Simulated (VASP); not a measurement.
# InSb (P1) in VASP: further runs

Runs on InSb. Level: PBE. Tasks: single point.

Everything below comes from runs of VASP 6.6.1. Logs are shortened: lines on timing, memory, paths and dates and some standing lists are left out, and cuts for length are marked.

## (1) The cell of the first run

The typed cell holds 16 atoms: a = 9.276 Å, b = 9.276 Å, c = 9.276 Å, α = 60.00°, β = 60.00°, γ = 60.00°.

## (2) Single point, PBE

The input, INCAR:

```
SYSTEM = InSb
PREC     = Accurate       ! precision mode
ENCUT    = 400            ! plane-wave cutoff, eV
EDIFF    = 1E-6           ! SCF threshold, eV
ISMEAR   = -1             ! smearing method
SIGMA    = 0.146          ! smearing width, eV
LREAL    = .FALSE.        ! projectors in reciprocal space
LASPH    = .TRUE.         ! aspherical terms in the spheres
NELM     = 120            ! most SCF steps
ALGO     = Normal         ! electronic algorithm
ISIF     = 2              ! what is computed and relaxed
LWAVE    = .FALSE.        ! write WAVECAR
LCHARG   = .FALSE.        ! write CHGCAR
GGA      = PE             ! functional
NBANDS   = 86             ! bands
GGA_COMPAT= .FALSE.
```

The input, KPOINTS:

```
Automatic mesh
0
G
  2 2 2
  0 0 0
```

The input, POSCAR:

```
InSb
1.0
    0.0000000000      6.5590260273      6.5590260273
    6.5590260273      0.0000000000      6.5590260273
    6.5590260273      6.5590260273      0.0000000000
In Sb
8 8
Direct
    0.0054549258     -0.0077081566      0.0071528913
   -0.0239126967      0.0026502410      0.5063463670
   -0.0009090527      0.5026262263     -0.0025655486
   -0.0224448721      0.5210667690      0.5010720321
    0.4934575631     -0.0084640615     -0.0096529576
    0.4917746913      0.0037662604      0.5109857753
    0.5007483560      0.5049215366     -0.0041317872
    0.5094898215      0.5038293774      0.4772264948
    0.1430610271      0.1389672790      0.1037559536
    0.1443885870      0.1131333367      0.6344531159
    0.1208037591      0.6189158243      0.1259100050
    0.1144604392      0.6253922431      0.6259549791
    0.6461337373      0.1065710057      0.1199614084
    0.6250190932      0.1439802946      0.6104481799
    0.6318167488      0.6288010572      0.1207655674
    0.6235605687      0.6193700075      0.6446903827
```

Potentials or basis: VASP PAW PBE potentials, release 64 (In_d, Sb).

The run is started by

```sh
cat potpaw_PBE.64/In_d/POTCAR potpaw_PBE.64/Sb/POTCAR > POTCAR
mpirun -np 1 vasp_std > vasp.out
```

OUTCAR:

```text
SYSTEM = InSb
   PREC = Accurate
   ENCUT = 400
   EDIFF = 1E-6
   ISMEAR = -1
   LREAL = .FALSE.
   LASPH = .TRUE.
   NELM = 120
   ISIF = 2
   GGA = PE

 ion  position               nearest neighbor table
   1  0.005  0.992  0.007-  13 2.72  10 2.83  11 2.83   9 2.90
   2  0.976  0.003  0.506-  14 2.67  12 2.86   9 3.07  10 3.09
   3  0.999  0.503  0.997-   9 2.76  11 2.78  15 2.78  12 2.81
   4  0.978  0.521  0.501-  16 2.69  12 2.78  11 2.85  10 3.10
   5  0.493  0.992  0.990-   9 2.67  15 2.76  14 2.89  13 3.01
   6  0.492  0.004  0.511-  10 2.63  14 2.83  16 2.91  13 2.97
[... 8 lines left out ...]
  15  0.632  0.629  0.121-   8 2.70   5 2.76   3 2.78   7 2.88
  16  0.624  0.619  0.645-   7 2.66   4 2.69   6 2.91   8 3.02

  LATTYP: Found a face centered cubic cell.
 ALAT       =    13.1180520546

  Lattice vectors:

 A1 = (   0.0000000000,   6.5590260273,   6.5590260273)
 A2 = (   6.5590260273,   0.0000000000,   6.5590260273)
 A3 = (   6.5590260273,   6.5590260273,   0.0000000000)

Analysis of symmetry for initial positions (statically):
=====================================================================
 Subroutine PRICEL returns:
 Original cell was already a primitive cell.

 Routine SETGRP: Setting up the symmetry group for a
 face centered cubic supercell.

 Subroutine GETGRP returns: Found  1 space group operations
 (whereof  1 operations were pure point group operations)
 out of a pool of 48 trial point group operations.

The static configuration has the point symmetry C_1 .

Analysis of symmetry for dynamics (positions and initial velocities):
=====================================================================
 Subroutine PRICEL returns:
 Original cell was already a primitive cell.

 Routine SETGRP: Setting up the symmetry group for a
 face centered cubic supercell.

 Subroutine GETGRP returns: Found  1 space group operations
 (whereof  1 operations were pure point group operations)
 out of a pool of 48 trial point group operations.

The dynamic configuration has the point symmetry C_1 .

 Subroutine INISYM returns: Found  1 space group operations
 (whereof  1 operations are pure point group operations),
 and found     1 'primitive' translations

----------------------------------------------------------------------------------------

                                     Primitive cell

  volume of cell :     564.3494

  direct lattice vectors                    reciprocal lattice vectors
     0.000000000  6.559026027  6.559026027    -0.076230830  0.076230830  0.076230830
     6.559026027  0.000000000  6.559026027     0.076230830 -0.076230830  0.076230830
     6.559026027  6.559026027  0.000000000     0.076230830  0.076230830 -0.076230830

  length of vectors
     9.275863564  9.275863564  9.275863564     0.132035671  0.132035671  0.132035671

  position of ions in fractional coordinates (direct lattice)
     0.005454926  0.992291843  0.007152891
     0.976087303  0.002650241  0.506346367
     0.999090947  0.502626226  0.997434451
     0.977555128  0.521066769  0.501072032
     0.493457563  0.991535939  0.990347042
     0.491774691  0.003766260  0.510985775
[... 8 lines left out ...]
     0.631816749  0.628801057  0.120765567
     0.623560569  0.619370008  0.644690383

  ion indices of the primitive-cell ions
   primitive index   ion index
                 1           1
                 2           2
                 3           3
                 4           4
                 5           5
                 6           6
[... 8 lines left out ...]
                15          15
                16          16

----------------------------------------------------------------------------------------

 KPOINTS: Automatic mesh

Automatic generation of k-mesh.
 Grid dimensions read from file:
 generate k-points for:    2    2    2

 Generating k-lattice:

  Cartesian coordinates                     Fractional coordinates (reciprocal lattice)
    -0.038115415  0.038115415  0.038115415     0.500000000  0.000000000  0.000000000
     0.038115415 -0.038115415  0.038115415     0.000000000  0.500000000  0.000000000
     0.038115415  0.038115415 -0.038115415     0.000000000  0.000000000  0.500000000

  Length of vectors
     0.066017836  0.066017836  0.066017836

  Shift w.r.t. Gamma in fractional coordinates (k-lattice)
     0.000000000  0.000000000  0.000000000

 Subroutine IBZKPT returns following result:
 ===========================================

 Found      8 irreducible k-points:

 Following reciprocal coordinates:
            Coordinates               Weight
  0.000000  0.000000  0.000000      1.000000
  0.500000  0.000000  0.000000      1.000000
  0.000000  0.500000  0.000000      1.000000
  0.000000  0.000000  0.500000      1.000000
  0.500000  0.500000  0.500000      1.000000
  0.500000  0.500000  0.000000      1.000000
  0.000000  0.500000  0.500000      1.000000
  0.500000  0.000000  0.500000      1.000000
   k-points           NKPTS =      8   k-points in BZ     NKDIM =      8   number of bands    NBANDS=     86
   number of dos      NEDOS =    301   number of ions     NIONS =     16
   total plane-waves  NPLWV = 262144
   dimension x,y,z NGX =    64 NGY =   64 NGZ =   64
   dimension x,y,z NGXF=   128 NGYF=  128 NGZF=  128
   ions per type =               8   8
   NGX,Y,Z   is equivalent  to a cutoff of  11.47, 11.47, 11.47 a.u.
   NGXF,Y,Z  is equivalent  to a cutoff of  22.94, 22.94, 22.94 a.u.
 SYSTEM =  InSb
   PREC   = accura    normal or accurate (medium, high low for compatibility)
   ISTART =      0    job   : 0-new  1-cont  2-samecut
   ICHARG =      2    charge: 1-file 2-atom 10-const
   ISPIN  =      1    spin polarized calculation?
   LNONCOLLINEAR =      F non collinear calculations
   LSORBIT =      F    spin-orbit coupling
   LASPH  =      T    aspherical Exc in radial PAW
   ENCUT  =  400.0 eV  29.40 Ry    5.42 a.u.  15.13 15.13 15.13*2*pi/ulx,y,z
   NELM   =    120;   NELMIN=  2; NELMDL= -5     # of ELM steps
   EDIFF  = 0.1E-05   stopping-criterion for ELM
   LREAL  =      F    real-space projection
   EDIFFG = 0.1E-04   stopping-criterion for IOM
   NSW    =      0    number of steps for IOM
   IBRION =     -1    ionic relax: 0-MD 1-quasi-New 2-CG
   NFREE  =      0    steps in history (QN), initial steepest desc. (CG)
   ISIF   =      2    stress and relaxation
   ISYM   =      2    0-nonsym 1-usesym 2-fastsym
   POTIM  = 0.5000    time-step for ionic-motion
   TEBEG  =    0.0;   TEEND  =   0.0 temperature during run
   PSTRESS=    0.0 pullay stress
   NELECT =     144.0000    total number of electrons
   NUPDOWN=      -1.0000    fix difference up-down
   EMIN   =  10.00;   EMAX   =-10.00  energy-range for DOS
   EFERMI =   0.00;   METHOD = LEGACY
   ISMEAR =    -1;   SIGMA  =   0.15  broadening in eV -4-tet -1-fermi 0-gaus
   EFERMI_NEDOS =   21; number of points for ismear=-14 and -15
   IALGO  =     38    algorithm
   IMIX   =      4    mixing-type and parameters
     AMIX     =   0.40;   BMIX     =  1.00
     AMIX_MAG =   1.60;   BMIX_MAG =  1.00
  volume/ion in A,a.u.               =      35.27       238.03
  Fermi-wavevector in a.u.,A,eV,Ry     =   1.038356  1.962208 14.669575  1.078183
  Thomas-Fermi vector in A             =   2.172837
   LORBIT       =      0    0 simple, 1 ext, 2 COOP (PROOUT), +10 PAW based schemes
   GGA     = PE    functional components
   LHFCALC =     F    Hartree Fock is set to
   AEXX    =    0.0000 exact exchange contribution
   IVDW    =     0    specifies the selected vdW correction
   LEPSILON=     F    determine dielectric tensor
   LRPA    =     F    only Hartree local field effects (RPA)
 non-spin polarized calculation
  energy-cutoff  :      400.00
  volume of cell :      564.35
 maximum number of plane-waves:     10272
 NGX is ok and might be reduce to    64
   NGX = 31   NGY = 31   NGZ = 31

 number of electron     144.0000021 magnetization

 Free energy of the ion-electron system (eV)
  ---------------------------------------------------
  ext. energy  EPLUGINS =         0.00000000
  ---------------------------------------------------
  free energy    TOTEN  =       -53.10147388 eV

  energy without entropy =      -52.88783143  energy(sigma->0) =      -52.99465266

 E-fermi :   4.8854     XC(G=0):  -8.5097

 val. band max:        4.8249694553   @ k =   0.0000   0.0000   0.0000
 cond. band min:       4.9660398427   @ k =   0.0000   0.0000   0.0000
 fundamental gap:      0.1410703874
 Fermi energy:         4.8853962699

 k-point     1 :       0.0000    0.0000    0.0000
  band No.  band energies     occupation
      1     -10.0359      2.00000
      2     -10.0138      2.00000
      3      -9.9923      2.00000
      4      -9.9616      2.00000
      5      -9.9518      2.00000
      6      -9.9475      2.00000
[... 76 lines left out ...]
     83       6.3872      0.00007
     84       7.5538      0.00000

 k-point     2 :       0.5000    0.0000    0.0000
  band No.  band energies     occupation
      1     -10.0325      2.00000
      2     -10.0087      2.00000
      3      -9.9895      2.00000
      4      -9.9605      2.00000
      5      -9.9551      2.00000
      6      -9.9426      2.00000
[... 511 lines left out ...]
     83       8.4514      0.00000
     84       8.6096      0.00000

 k-point     8 :       0.5000    0.0000    0.5000
  band No.  band energies     occupation
      1     -10.0313      2.00000
      2     -10.0043      2.00000
      3      -9.9950      2.00000
      4      -9.9604      2.00000
      5      -9.9506      2.00000
      6      -9.9461      2.00000
[... 76 lines left out ...]
     83       8.4171      0.00000
     84       8.6288      0.00000
 [bands above 84 left out]

------------------------ aborting loop because EDIFF is reached ----------------------------------------

  FORCE on cell =-STRESS in cart. coord.  units (eV):
  Direction    XX          YY          ZZ          XY          YZ          ZX
  --------------------------------------------------------------------------------------
  -------------------------------------------------------------------------------------
  Total        9.8100377      9.7256583      9.6447585     -4.0686160      1.5801622     -5.0618926
  in kB       27.8505132     27.6109615     27.3812886    -11.5507244      4.4860508    -14.3706183
  external PRESSURE =      27.6142544 kB  Pullay stress =       0.0000000 kB

 VOLUME and BASIS-vectors are now :
 -----------------------------------------------------------------------------
  energy-cutoff  :      400.00
  volume of cell :      564.35
      direct lattice vectors                 reciprocal lattice vectors
     0.000000000  6.559026027  6.559026027    -0.076230830  0.076230830  0.076230830
     6.559026027  0.000000000  6.559026027     0.076230830 -0.076230830  0.076230830
     6.559026027  6.559026027  0.000000000     0.076230830  0.076230830 -0.076230830

 POSITION                                       TOTAL-FORCE (eV/Angst)
 -----------------------------------------------------------------------------------
      6.55538      0.08270      6.54425        -0.169853      0.301006      0.519574
      3.33852      9.72332      6.41957        -0.785862      0.996743      1.411692
      9.83894     13.09526      9.84980        -0.158926     -0.198832      0.251599
      6.70423      9.69835      9.82950        -1.099522      0.825124      0.017609
     12.99922      9.73231      9.74011        -0.000248      0.644952      1.325189
      3.37627      6.57713      3.25027        -1.309182      0.443658      0.852230
[... 8 lines left out ...]
      4.91643      4.93621      8.26843        -0.591467     -0.520390     -0.116457
      8.29100      8.31849      8.15241        -0.446699     -1.693304      0.063144
 -----------------------------------------------------------------------------------
    total drift:                                0.000475      0.001646      0.001187

  FREE ENERGIE OF THE ION-ELECTRON SYSTEM (eV)
  ---------------------------------------------------
  free  energy   TOTEN  =       -53.1014738781 eV

  energy  without entropy=      -52.8878314341  energy(sigma->0) =      -52.99465266
```

Wall time 5.7 min (1 thread of Oxide Virtual Turin-like, shared host); peak memory 0.64 GiB.

Results:

```
Free energy            : -53.1015 eV
Pressure               : 2.8 GPa
Largest force          : 2.173 eV/Å
Band gap on the k mesh : 0.14 eV
```

Forces on the atoms (eV/Å):
```
In  -0.170  0.301  0.520
In  -0.786  0.997  1.412
In  -0.159 -0.199  0.252
In  -1.100  0.825  0.018
In   0.000  0.645  1.325
In  -1.309  0.444  0.852
In   0.315  1.060 -1.130
In   1.580  0.118 -0.208
Sb   0.693 -0.051 -1.596
Sb   0.769 -1.836 -0.873
Sb   0.198  0.486  0.312
Sb  -0.139  0.235  0.779
Sb   0.854 -0.807 -0.602
Sb   0.291 -0.004 -1.006
Sb  -0.591 -0.520 -0.116
Sb  -0.447 -1.693  0.063
```

Levels at points of the mesh, in eV from the valence-band top:
```csv
k point,band 70,band 71,band 72,band 73,band 74,band 75
"(0.00, 0.00, 0.00)",-0.49,-0.24,0.00,0.14,0.29,0.36
"(0.50, 0.00, 0.00)",-0.50,-0.49,-0.44,0.71,0.88,1.54
"(0.00, 0.50, 0.00)",-0.82,-0.58,-0.21,0.51,0.78,1.33
"(0.00, 0.00, 0.50)",-0.69,-0.51,-0.32,0.60,0.75,1.42
"(0.50, 0.50, 0.50)",-0.78,-0.56,-0.27,0.41,0.72,1.35
"(0.50, 0.50, 0.00)",-0.97,-0.90,-0.79,1.32,1.47,1.66
"(0.00, 0.50, 0.50)",-1.03,-0.92,-0.85,1.31,1.50,1.72
"(0.50, 0.00, 0.50)",-1.06,-1.01,-0.75,1.36,1.46,1.67
```

Caveat: the atoms stand as in a frame of molecular dynamics; semilocal functionals underestimate gaps, and a narrow one can read as zero; spin-orbit coupling is left out, which moves the levels of the heavy elements; forces of over 1 eV/Å act on the atoms, so gaps and moduli don't describe the material at rest. A k mesh can miss the band edges.

## (3) Single point, PBE

The input, INCAR:

```
PREC     = Accurate       # precision mode
ENCUT    = 400            # plane-wave cutoff, eV
EDIFF    = 1E-6           # SCF threshold, eV
ISMEAR   = -1             # smearing method
SIGMA    = 0.146          # smearing width, eV
LREAL    = False          # projectors in reciprocal space
LASPH    = True           # aspherical terms in the spheres
NELM     = 120            # most SCF steps
ALGO     = Normal         # electronic algorithm
ISIF     = 2              # what is computed and relaxed
LWAVE    = False          # write WAVECAR
LCHARG   = False          # write CHGCAR
GGA      = PE             # functional
NBANDS   = 86             # bands
GGA_COMPAT= False
```

The input, KPOINTS:

```
regular mesh
0
Gamma
  2 2 2
```

The input, POSCAR:

```
InSb
1.0
    0.0000000000      6.5590260273      6.5590260273
    6.5590260273      0.0000000000      6.5590260273
    6.5590260273      6.5590260273      0.0000000000
In Sb
8 8
Direct
    0.0154266044     -0.0133619686     -0.0018009534
   -0.0336084960      0.0096306982      0.5013973090
    0.0100984506      0.5102684432     -0.0171636764
   -0.0365955249      0.5370978839      0.4957184171
    0.4951821332     -0.0066199615     -0.0219164399
    0.5001705263      0.0049678870      0.5186020738
    0.5042111414      0.5137741466     -0.0106114840
    0.5079164934      0.5161242669      0.4683003981
    0.1497632417      0.1473116582      0.1019672734
    0.1477215513      0.1104686118      0.6379922084
    0.1251115633      0.6180535011      0.1193107020
    0.1193461494      0.6214752744      0.6219059786
    0.6515586281      0.0962010209      0.1192302023
    0.6156330198      0.1555548028      0.6069629825
    0.6343715489      0.6351856941      0.1092621827
    0.6301519437      0.6036341346      0.6568902124
```

Potentials or basis: VASP PAW PBE potentials, release 64 (In_d, Sb).

The run is started by

```sh
cat potpaw_PBE.64/In_d/POTCAR potpaw_PBE.64/Sb/POTCAR > POTCAR
mpirun -np 1 vasp_std > vasp.out
```

Run time: 5.8 min. Hardware: 1 thread of Oxide Virtual Turin-like, shared host; peak memory 0.64 GiB.

The run converged. Its results:

```
Free energy            : -51.8878 eV
Pressure               : 3.5 GPa
Largest force          : 3.323 eV/Å
Band gap on the k mesh : 0.20 eV
```

Forces in eV/Å, atoms in the order of the input:
```
In   0.584  0.350  0.427
In  -0.983  1.349  1.411
In   0.024 -0.350 -0.319
In  -1.854  1.469  0.951
In   0.215  0.788  1.294
In  -1.821 -0.255  0.017
In   0.959  1.872 -2.234
In   1.468  0.095 -0.087
Sb   0.611 -0.294 -2.000
Sb   0.242 -1.997 -0.383
Sb   0.436  0.867  0.301
Sb  -0.137 -0.415  1.069
Sb   0.984 -0.617 -0.371
Sb   0.524  0.352 -0.334
Sb  -0.647  0.045  0.025
Sb  -0.603 -3.259  0.233
```

Stress tensor (GPa, compression positive):
```
 3.64 -0.44 -2.06
-0.44  3.18  0.32
-2.06  0.32  3.68
```

Levels at points of the mesh, in eV from the valence-band top:
| k point | band 69 | band 70 | band 71 | band 72 | band 73 | band 74 | band 75 | band 76 |
| --- | --- | --- | --- | --- | --- | --- | --- | --- |
| (0.00, 0.00, 0.00) | -0.56 | -0.48 | -0.27 | 0.00 | 0.20 | 0.24 | 0.38 | 0.43 |
| (0.50, 0.00, 0.00) | -0.65 | -0.49 | -0.42 | -0.23 | 0.59 | 0.89 | 1.41 | 1.56 |
| (0.00, 0.50, 0.00) | -0.96 | -0.72 | -0.61 | -0.11 | 0.25 | 0.83 | 1.07 | 1.23 |
| (0.00, 0.00, 0.50) | -0.87 | -0.57 | -0.43 | -0.14 | 0.66 | 0.76 | 1.35 | 1.45 |
| (0.50, 0.50, 0.50) | -0.89 | -0.77 | -0.56 | -0.08 | 0.32 | 0.75 | 1.23 | 1.35 |
| (0.50, 0.50, 0.00) | -1.07 | -0.95 | -0.68 | -0.58 | 1.19 | 1.37 | 1.60 | 1.72 |
| (0.00, 0.50, 0.50) | -1.06 | -0.91 | -0.76 | -0.68 | 1.21 | 1.41 | 1.65 | 1.69 |
| (0.50, 0.00, 0.50) | -1.18 | -0.94 | -0.89 | -0.54 | 1.17 | 1.37 | 1.52 | 1.78 |

Caveat: the cell stands under pressure; the atoms stand as in a frame of molecular dynamics; semilocal functionals underestimate gaps, and a narrow one can read as zero; spin-orbit coupling is left out, which moves the levels of the heavy elements; forces of over 1 eV/Å act on the atoms, so gaps and moduli don't describe the material at rest. A k mesh can miss the band edges.

(Continued in part 2 of 2.)
